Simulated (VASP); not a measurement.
# BaIrO3 (Pm-3m) in VASP: single point with PBEsol+U

Aim: the single point of BaIrO3 with PBEsol+U.

Everything below comes from runs of VASP 6.6.1. Logs are shortened: lines on timing, memory, paths and dates and some standing lists are left out, and cuts for length are marked.

### 1 The cell of the first run

Symmetry: Pm-3m, No. 221, cubic system. Conventional cell: a = 4.101 Å, b = 4.101 Å, c = 4.101 Å, α = 90.00°, β = 90.00°, γ = 90.00°. Ba (site symmetry m-3m) has 12 O at 2.90 Å and 8 Ir at 3.55 Å within 3.8 Å. Ir (site symmetry m-3m) has 6 O at 2.05 Å within 2.7 Å. Within 2.7 Å of O (site symmetry 4/mmm) lie 2 Ir at 2.05 Å.

### 2 Single point, PBEsol+U

Input file INCAR:

```
ALGO = Normal ; EDIFF = 1E-6
ENCUT = 700 ; GGA = PS
GGA_COMPAT = False ; ISIF = 2
ISMEAR = 0 ; LASPH = True
LCHARG = False ; LDAU = True
LDAUJ = 0 0 0 ; LDAUL = -1 2 -1
LDAUPRINT = 1 ; LDAUTYPE = 2
LDAUU = 0 3 0 ; LMAXMIX = 4
LREAL = False ; LWAVE = False
NBANDS = 30 ; NELM = 200
PREC = Accurate ; SIGMA = 0.05
```

Input file KPOINTS:

```
k-points
0
Gamma
  5 5 5
```

Input file POSCAR:

```
BaIrO3
1.0
    4.1009020400      0.0000000000      0.0000000000
    0.0000000000      4.1009020400      0.0000000000
    0.0000000000      0.0000000000      4.1009020400
Ba Ir O
1 1 3
Direct
    0.0000000000      0.0000000000      0.0000000000
    0.5000000000      0.5000000000      0.5000000000
    0.0000000000      0.5000000000      0.5000000000
    0.5000000000      0.5000000000      0.0000000000
    0.5000000000      0.0000000000      0.5000000000
```

Potentials or basis: VASP PAW PBE potentials, release 64 (Ba_sv, Ir_sv_GW, O).

Command:

```
> cat potpaw_PBE.64/Ba_sv/POTCAR potpaw_PBE.64/Ir_sv_GW/POTCAR potpaw_PBE.64/O/POTCAR > POTCAR
> mpirun -np 1 vasp_std > vasp.out
```

OUTCAR:

```text
EDIFF = 1E-6
   ENCUT = 700
   GGA = PS
   ISIF = 2
   ISMEAR = 0
   LASPH = True
   LREAL = False
   NELM = 200
   PREC = Accurate

 ion  position               nearest neighbor table
   1  0.000  0.000  0.000-   3 2.90   4 2.90   5 2.90   3 2.90   5 2.90   3 2.90   4 2.90   3 2.90
                             4 2.90   5 2.90   5 2.90   4 2.90   2 3.55   2 3.55   2 3.55   2 3.55
   2  0.500  0.500  0.500-   3 2.05   4 2.05   5 2.05   4 2.05   5 2.05   3 2.05   1 3.55   1 3.55
                             1 3.55   1 3.55   1 3.55   1 3.55   1 3.55   1 3.55
   3  0.000  0.500  0.500-   2 2.05   2 2.05   1 2.90   1 2.90   1 2.90   1 2.90
   4  0.500  0.500  0.000-   2 2.05   2 2.05   1 2.90   1 2.90   1 2.90   1 2.90
   5  0.500  0.000  0.500-   2 2.05   2 2.05   1 2.90   1 2.90   1 2.90   1 2.90

  LATTYP: Found a simple cubic cell.
 ALAT       =     4.1009020400

  Lattice vectors:

 A1 = (   4.1009020400,   0.0000000000,   0.0000000000)
 A2 = (   0.0000000000,   4.1009020400,   0.0000000000)
 A3 = (   0.0000000000,   0.0000000000,   4.1009020400)

Analysis of symmetry for initial positions (statically):
=====================================================================
 Subroutine PRICEL returns:
 Original cell was already a primitive cell.

 Routine SETGRP: Setting up the symmetry group for a
 simple cubic supercell.

 Subroutine GETGRP returns: Found 48 space group operations
 (whereof 48 operations were pure point group operations)
 out of a pool of 48 trial point group operations.

The static configuration has the point symmetry O_h .

Analysis of symmetry for dynamics (positions and initial velocities):
=====================================================================
 Subroutine PRICEL returns:
 Original cell was already a primitive cell.

 Routine SETGRP: Setting up the symmetry group for a
 simple cubic supercell.

 Subroutine GETGRP returns: Found 48 space group operations
 (whereof 48 operations were pure point group operations)
 out of a pool of 48 trial point group operations.

The dynamic configuration has the point symmetry O_h .

 Subroutine INISYM returns: Found 48 space group operations
 (whereof 48 operations are pure point group operations),
 and found     1 'primitive' translations

----------------------------------------------------------------------------------------

                                     Primitive cell

  volume of cell :      68.9665

  direct lattice vectors                    reciprocal lattice vectors
     4.100902040  0.000000000  0.000000000     0.243848790  0.000000000  0.000000000
     0.000000000  4.100902040  0.000000000     0.000000000  0.243848790  0.000000000
     0.000000000  0.000000000  4.100902040     0.000000000  0.000000000  0.243848790

  length of vectors
     4.100902040  4.100902040  4.100902040     0.243848790  0.243848790  0.243848790

  position of ions in fractional coordinates (direct lattice)
     0.000000000  0.000000000  0.000000000
     0.500000000  0.500000000  0.500000000
     0.000000000  0.500000000  0.500000000
     0.500000000  0.500000000  0.000000000
     0.500000000  0.000000000  0.500000000

  ion indices of the primitive-cell ions
   primitive index   ion index
                 1           1
                 2           2
                 3           3
                 4           4
                 5           5

----------------------------------------------------------------------------------------

 KPOINTS: k-points

Automatic generation of k-mesh.
 Grid dimensions read from file:
 generate k-points for:    5    5    5

 Generating k-lattice:

[... 36 lines left out ...]
 SYSTEM =  unknown system
   PREC   = accura    normal or accurate (medium, high low for compatibility)
   ISTART =      0    job   : 0-new  1-cont  2-samecut
   ICHARG =      2    charge: 1-file 2-atom 10-const
   ISPIN  =      1    spin polarized calculation?
   LNONCOLLINEAR =      F non collinear calculations
   LSORBIT =      F    spin-orbit coupling
   LASPH  =      T    aspherical Exc in radial PAW
   ENCUT  =  700.0 eV  51.45 Ry    7.17 a.u.   8.85  8.85  8.85*2*pi/ulx,y,z
   NELM   =    200;   NELMIN=  2; NELMDL= -5     # of ELM steps
   EDIFF  = 0.1E-05   stopping-criterion for ELM
   LREAL  =      F    real-space projection
   EDIFFG = 0.1E-04   stopping-criterion for IOM
   NSW    =      0    number of steps for IOM
   IBRION =     -1    ionic relax: 0-MD 1-quasi-New 2-CG
   NFREE  =      0    steps in history (QN), initial steepest desc. (CG)
   ISIF   =      2    stress and relaxation
   ISYM   =      2    0-nonsym 1-usesym 2-fastsym
   POTIM  = 0.5000    time-step for ionic-motion
   TEBEG  =    0.0;   TEEND  =   0.0 temperature during run
   PSTRESS=    0.0 pullay stress
   NELECT =      45.0000    total number of electrons
   NUPDOWN=      -1.0000    fix difference up-down
   EMIN   =  10.00;   EMAX   =-10.00  energy-range for DOS
   EFERMI =   0.00;   METHOD = LEGACY
   ISMEAR =     0;   SIGMA  =   0.05  broadening in eV -4-tet -1-fermi 0-gaus
   EFERMI_NEDOS =   21; number of points for ismear=-14 and -15
   IALGO  =     38    algorithm
   IMIX   =      4    mixing-type and parameters
     AMIX     =   0.40;   BMIX     =  1.00
     AMIX_MAG =   1.60;   BMIX_MAG =  1.00
  volume/ion in A,a.u.               =      13.79        93.08
  Fermi-wavevector in a.u.,A,eV,Ry     =   1.419928  2.683275 27.431999  2.016195
  Thomas-Fermi vector in A             =   2.540897
   LORBIT       =      0    0 simple, 1 ext, 2 COOP (PROOUT), +10 PAW based schemes
 LDA+U is selected, type is set to LDAUTYPE =  2
   angular momentum for each species LDAUL =    -1    2   -1
   U (eV)           for each species LDAUU =   0.0  3.0  0.0
   J (eV)           for each species LDAUJ =   0.0  0.0  0.0
   GGA     = PS    functional components
   LHFCALC =     F    Hartree Fock is set to
   AEXX    =    0.0000 exact exchange contribution
   IVDW    =     0    specifies the selected vdW correction
   LEPSILON=     F    determine dielectric tensor
   LRPA    =     F    only Hartree local field effects (RPA)
 non-spin polarized calculation
 Gauss-broadening in eV      SIGMA  =   0.05
  energy-cutoff  :      700.00
  volume of cell :       68.97
 maximum number of plane-waves:      2945
 NGX is ok and might be reduce to    36
   NGX = 17   NGY = 17   NGZ = 17

atom =   2  type =  2  l = 2

 onsite density matrix

spin component  1

  0.8020 -0.0000  0.0000 -0.0000  0.0000
 -0.0000  0.8020 -0.0000  0.0000  0.0000
  0.0000 -0.0000  0.3416 -0.0000  0.0000
 -0.0000  0.0000 -0.0000  0.8020 -0.0000
  0.0000  0.0000  0.0000 -0.0000  0.3416

spin component  2

  0.8020 -0.0000  0.0000 -0.0000  0.0000
 -0.0000  0.8020 -0.0000  0.0000  0.0000
  0.0000 -0.0000  0.3416 -0.0000  0.0000
 -0.0000  0.0000 -0.0000  0.8020 -0.0000
  0.0000  0.0000  0.0000 -0.0000  0.3416

 occupancies and eigenvectors

  o =  0.3416  v =  0.0000  0.0000  0.9997 -0.0000 -0.0250  0.0000  0.0000  0.0000  0.0000  0.0000      0.0000  0.0000  0.0000  0.0000  0.0000  0.0000  0.0000  0.0000  0.0000  0.0000
  o =  0.3416  v =  0.0000  0.0000  0.0000  0.0000  0.0000  0.0000  0.0000  0.9997 -0.0000 -0.0250      0.0000  0.0000  0.0000  0.0000  0.0000  0.0000  0.0000  0.0000  0.0000  0.0000
  o =  0.3416  v =  0.0000  0.0000  0.0250 -0.0000  0.9997  0.0000  0.0000  0.0000  0.0000  0.0000      0.0000  0.0000  0.0000  0.0000  0.0000  0.0000  0.0000  0.0000  0.0000  0.0000
  o =  0.3416  v =  0.0000  0.0000  0.0000  0.0000  0.0000  0.0000  0.0000  0.0250 -0.0000  0.9997      0.0000  0.0000  0.0000  0.0000  0.0000  0.0000  0.0000  0.0000  0.0000  0.0000
  o =  0.8020  v =  0.0000  0.9998 -0.0000  0.0177 -0.0000  0.0000  0.0000  0.0000  0.0000  0.0000      0.0000  0.0000  0.0000  0.0000  0.0000  0.0000  0.0000  0.0000  0.0000  0.0000
  o =  0.8020  v =  0.0000  0.0000  0.0000  0.0000  0.0000  0.0000  0.9998 -0.0000  0.0177 -0.0000      0.0000  0.0000  0.0000  0.0000  0.0000  0.0000  0.0000  0.0000  0.0000  0.0000
  o =  0.8020  v =  0.0000  0.0000  0.0000  0.0000  0.0000  0.0000  0.0177 -0.0000 -0.9998 -0.0000      0.0000  0.0000  0.0000  0.0000  0.0000  0.0000  0.0000  0.0000  0.0000  0.0000
  o =  0.8020  v =  0.0000  0.0177 -0.0000 -0.9998 -0.0000  0.0000  0.0000  0.0000  0.0000  0.0000      0.0000  0.0000  0.0000  0.0000  0.0000  0.0000  0.0000  0.0000  0.0000  0.0000
  o =  0.8020  v =  0.0000  0.0000  0.0000  0.0000  0.0000  1.0000  0.0000  0.0000  0.0000  0.0000      0.0000  0.0000  0.0000  0.0000  0.0000  0.0000  0.0000  0.0000  0.0000  0.0000
  o =  0.8020  v =  1.0000  0.0000  0.0000  0.0000  0.0000  0.0000  0.0000  0.0000  0.0000  0.0000      0.0000  0.0000  0.0000  0.0000  0.0000  0.0000  0.0000  0.0000  0.0000  0.0000

 number of electron      44.9999984 magnetization

 Free energy of the ion-electron system (eV)
  ---------------------------------------------------
  ext. energy  EPLUGINS =         0.00000000
  ---------------------------------------------------
  free energy    TOTEN  =       -32.83418669 eV

  energy without entropy =      -32.82499645  energy(sigma->0) =      -32.82959157

 E-fermi :   4.5754     XC(G=0): -11.5727

 val. band max:        4.5675695763   @ k =   0.4000   0.4000   0.2000
 cond. band min:       4.7274154786   @ k =   0.4000   0.4000   0.2000
 fundamental gap:      0.1598459023
 Fermi energy:         4.5753636611

 k-point     1 :       0.0000    0.0000    0.0000
  band No.  band energies     occupation
      1     -88.5723      2.00000
      2     -45.3062      2.00000
      3     -45.3062      2.00000
      4     -45.3062      2.00000
      5     -21.3441      2.00000
      6     -13.8126      2.00000
[... 319 lines left out ...]
     29      12.9272      0.00000
     30      12.9272      0.00000

------------------------ aborting loop because EDIFF is reached ----------------------------------------

  FORCE on cell =-STRESS in cart. coord.  units (eV):
  Direction    XX          YY          ZZ          XY          YZ          ZX
  --------------------------------------------------------------------------------------
  -------------------------------------------------------------------------------------
  Total       -4.8082850     -4.8082850     -4.8082850      0.0000000      0.0000000     -0.0000000
  in kB     -111.7024234   -111.7024234   -111.7024234      0.0000000      0.0000000     -0.0000000
  external PRESSURE =    -111.7024234 kB  Pullay stress =       0.0000000 kB

 VOLUME and BASIS-vectors are now :
 -----------------------------------------------------------------------------
  energy-cutoff  :      700.00
  volume of cell :       68.97
      direct lattice vectors                 reciprocal lattice vectors
     4.100902040  0.000000000  0.000000000     0.243848790  0.000000000  0.000000000
     0.000000000  4.100902040  0.000000000     0.000000000  0.243848790  0.000000000
     0.000000000  0.000000000  4.100902040     0.000000000  0.000000000  0.243848790

 POSITION                                       TOTAL-FORCE (eV/Angst)
 -----------------------------------------------------------------------------------
      0.00000      0.00000      0.00000         0.000000      0.000000      0.000000
      2.05045      2.05045      2.05045         0.000000      0.000000      0.000000
      0.00000      2.05045      2.05045         0.000000      0.000000      0.000000
      2.05045      2.05045      0.00000         0.000000      0.000000      0.000000
      2.05045      0.00000      2.05045         0.000000      0.000000      0.000000
 -----------------------------------------------------------------------------------
    total drift:                                0.000000      0.000000      0.000000

  FREE ENERGIE OF THE ION-ELECTRON SYSTEM (eV)
  ---------------------------------------------------
  free  energy   TOTEN  =       -32.8341866897 eV

  energy  without entropy=      -32.8249964524  energy(sigma->0) =      -32.82959157
```

It took 21 s on 1 thread of Intel Xeon Platinum 8488C (Sapphire Rapids), shared host; peak memory 0.23 GiB.

What came out:

* Free energy: -32.8342 eV
* Pressure: -11.2 GPa
* Band gap on the k mesh: zero (an odd number of electrons rules out a gap without spin polarisation)

Eigenvalues of the final occupation matrices:
| site | spin | trace | eigenvalues |
| --- | --- | --- | --- |
| site 2 d | 1 | 3.09 | 0.34 0.34 0.80 0.80 0.80 |
| site 2 d | 2 | 3.09 | 0.34 0.34 0.80 0.80 0.80 |

Caveat: the cell stands under tension; the PAW data sets were made with another functional, which shifts forces and pressure a little; spin-orbit coupling is left out, which moves the levels of the heavy elements; an odd number of electrons without spin polarisation forces a metal; a magnetic or distorted state may lie lower; U without spin polarisation on a metal has little footing.

The gap in the log of VASP goes by the Fermi energy; the results here count the filled bands.